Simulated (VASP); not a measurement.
# CaHBr (P4_2/mmc) in VASP: a series of runs, part 2 of 2

VASP 6.6.1. Earlier steps stand in the parts before.

### 4 Single point, PBE

This run uses another cell than the first one, of 24.56 Å³/atom.

Contents of INCAR:

```
SYSTEM = CaHBr
ALGO = Normal
EDIFF = 1E-6
ENCUT = 520
GGA = PE
ISIF = 2
ISMEAR = 0
LASPH = .TRUE.
LCHARG = .FALSE.
LREAL = .FALSE.
LWAVE = .FALSE.
NBANDS = 27
NELM = 100
PREC = Accurate
SIGMA = 0.1
```

Contents of KPOINTS:

```
k-points
0
G
  4 4 4
  0 0 0
```

Contents of POSCAR:

```
CaHBr
1.0
    4.7054698000      0.0000000000      0.0000000000
    0.0000000000      4.7054698000      0.0000000000
    0.0000000000      0.0000000000      6.6545392000
Ca H Br
2 2 2
Direct
    0.0000000000      0.5000000000      0.0000000000
    0.5000000000      0.0000000000      0.5000000000
    0.5000000000      0.5000000000      0.2500000000
    0.5000000000      0.5000000000      0.7500000000
    0.0000000000      0.0000000000      0.7500000000
    0.0000000000      0.0000000000      0.2500000000
```

Potentials or basis: VASP PAW PBE potentials, release 64 (Ca_sv, H, Br).

The run is started by

```console
$ cat potpaw_PBE.64/Ca_sv/POTCAR potpaw_PBE.64/H/POTCAR potpaw_PBE.64/Br/POTCAR > POTCAR
$ mpirun -np 1 vasp_std > vasp.out
```

OUTCAR:

```text
SYSTEM = CaHBr
   EDIFF = 1E-6
   ENCUT = 520
   GGA = PE
   ISIF = 2
   ISMEAR = 0
   LASPH = .TRUE.
   LREAL = .FALSE.
   NELM = 100
   PREC = Accurate

 ion  position               nearest neighbor table
   1  0.000  0.500  0.000-   5 2.88   6 2.88   5 2.88   6 2.88
   2  0.500  0.000  0.500-   5 2.88   6 2.88   5 2.88   6 2.88
   3  0.500  0.500  0.250-
   4  0.500  0.500  0.750-
   5  0.000  0.000  0.750-   1 2.88   2 2.88   1 2.88   2 2.88
   6  0.000  0.000  0.250-   1 2.88   2 2.88   1 2.88   2 2.88

  LATTYP: Found a simple tetragonal cell.
 ALAT       =     4.7054698000
 C/A-ratio  =     1.4142135606

  Lattice vectors:

 A1 = (   4.7054698000,   0.0000000000,   0.0000000000)
 A2 = (   0.0000000000,   4.7054698000,   0.0000000000)
 A3 = (   0.0000000000,   0.0000000000,   6.6545392000)

Analysis of symmetry for initial positions (statically):
=====================================================================
[... 175 lines left out ...]

 E-fermi :   1.7907     XC(G=0):  -7.8969

 val. band max:        1.3293964754   @ k =   0.5000   0.0000   0.0000
 cond. band min:       3.5804465566   @ k =   0.0000   0.0000   0.0000
 fundamental gap:      2.2510500812
 Fermi energy:         1.7906680531

 k-point     1 :       0.0000    0.0000    0.0000
  band No.  band energies     occupation
      1     -39.8707      2.00000
      2     -39.8688      2.00000
      3     -20.9066      2.00000
      4     -20.9066      2.00000
      5     -20.9046      2.00000
      6     -20.8545      2.00000
[... 529 lines left out ...]
     26       5.8279      0.00000
     27       5.8312      0.00000

------------------------ aborting loop because EDIFF is reached ----------------------------------------

  FORCE on cell =-STRESS in cart. coord.  units (eV):
  Direction    XX          YY          ZZ          XY          YZ          ZX
  --------------------------------------------------------------------------------------
  -------------------------------------------------------------------------------------
  Total       -1.0176191     -1.0176191      1.7403167     -0.0000000      0.0000000      0.0000000
  in kB      -11.0655211    -11.0655211     18.9240855     -0.0000000      0.0000000      0.0000000
  external PRESSURE =      -1.0689856 kB  Pullay stress =       0.0000000 kB

 VOLUME and BASIS-vectors are now :
 -----------------------------------------------------------------------------
  energy-cutoff  :      520.00
  volume of cell :      147.34
      direct lattice vectors                 reciprocal lattice vectors
     4.705469800  0.000000000  0.000000000     0.212518631  0.000000000  0.000000000
     0.000000000  4.705469800  0.000000000     0.000000000  0.212518631  0.000000000
     0.000000000  0.000000000  6.654539200     0.000000000  0.000000000  0.150273365

 POSITION                                       TOTAL-FORCE (eV/Angst)
 -----------------------------------------------------------------------------------
      0.00000      2.35273      0.00000        -0.000000      0.000000      0.000000
      2.35273      0.00000      3.32727        -0.000000      0.000000      0.000000
      2.35273      2.35273      1.66363        -0.000000      0.000000      0.000000
      2.35273      2.35273      4.99090         0.000000      0.000000      0.000000
      0.00000      0.00000      4.99090        -0.000000     -0.000000      0.000000
      0.00000      0.00000      1.66363         0.000000      0.000000     -0.000000
 -----------------------------------------------------------------------------------
    total drift:                                0.000000      0.000000      0.000000

  FREE ENERGIE OF THE ION-ELECTRON SYSTEM (eV)
  ---------------------------------------------------
  free  energy   TOTEN  =       -19.8985454128 eV

  energy  without entropy=      -19.8985454128  energy(sigma->0) =      -19.89854541
```

OSZICAR:

```text
N       E                     dE             d eps       ncg     rms          rms(c)
DAV:   1     0.301592006748E+03    0.30159E+03   -0.16541E+04   972   0.118E+03
DAV:   2     0.364851993063E+01   -0.29794E+03   -0.28842E+03  1175   0.318E+02
DAV:   3    -0.195705205746E+02   -0.23219E+02   -0.23132E+02  1439   0.762E+01
DAV:   4    -0.207120058000E+02   -0.11415E+01   -0.11376E+01  1685   0.155E+01
DAV:   5    -0.207513865118E+02   -0.39381E-01   -0.39377E-01  1415   0.178E+00    0.743E+00
DAV:   6    -0.200008315577E+02    0.75055E+00   -0.99537E-01  1149   0.323E+00    0.417E+00
DAV:   7    -0.198736470506E+02    0.12718E+00   -0.12175E+00  1138   0.342E+00    0.119E+00
DAV:   8    -0.198947485179E+02   -0.21101E-01   -0.11182E-01  1271   0.119E+00    0.269E-01
DAV:   9    -0.198970682809E+02   -0.23198E-02   -0.13272E-02  1720   0.435E-01    0.123E-01
DAV:  10    -0.198980764515E+02   -0.10082E-02   -0.78943E-04  1296   0.115E-01    0.371E-02
DAV:  11    -0.198985165585E+02   -0.44011E-03   -0.48279E-04  1184   0.853E-02    0.205E-02
DAV:  12    -0.198985387615E+02   -0.22203E-04   -0.54595E-05  1184   0.244E-02    0.770E-03
DAV:  13    -0.198985457482E+02   -0.69867E-05   -0.13253E-05  1040   0.141E-02    0.377E-03
DAV:  14    -0.198985454128E+02    0.33547E-06   -0.11005E-06  1016   0.339E-03
   1 F= -.19898545E+02 E0= -.19898545E+02  d E =-.101328E-11
```

stdout:

```text
POSCAR found type information on POSCAR CaH Br
 POSCAR found :  3 types and       6 ions
 scaLAPACK will be used
 LDA part: xc-table for (Slater+PW92), standard interpolation
 POSCAR, INCAR and KPOINTS ok, starting setup
 FFT: planning ... GRIDC
 FFT: planning ... GRID_SOFT
 FFT: planning ... GRID
 WAVECAR not read
 entering main loop
```

Wall time 35 s (1 thread of Intel Xeon 6975P-C (Granite Rapids), shared host); peak memory 0.27 GiB.

What came out:

```
Free energy            : -19.8985 eV
Pressure               : -0.1 GPa
Band gap on the k mesh : 2.25 eV (least direct gap 2.52 eV)
```

A k mesh can miss the band edges.

### 5 Summary

```tsv
task	cell	k mesh	cutoff (eV)	smearing	gap on the mesh (eV)	pressure (GPa)
single point	a = 4.603, b = 4.603, c = 6.855 Å, 6 atoms	6 × 6 × 4	520	gaussian 0.02 eV	2.16	0.1
relaxation of cell and atoms	relaxed from a = 4.705, b = 4.705, c = 6.655 Å, 6 atoms	6 × 6 × 4	600	gaussian 0.02 eV	2.16	0.0
single point	a = 4.705, b = 4.705, c = 6.655 Å, 6 atoms	4 × 4 × 4	520	gaussian 0.1 eV	2.25	-0.1
```

Alike in all rows: level PBE; potentials or basis VASP PAW PBE potentials, release 64 (Ca_sv, H, Br); no spin polarisation.

Total energies depend on the potentials used, so only differences within one code and one set of settings carry meaning.
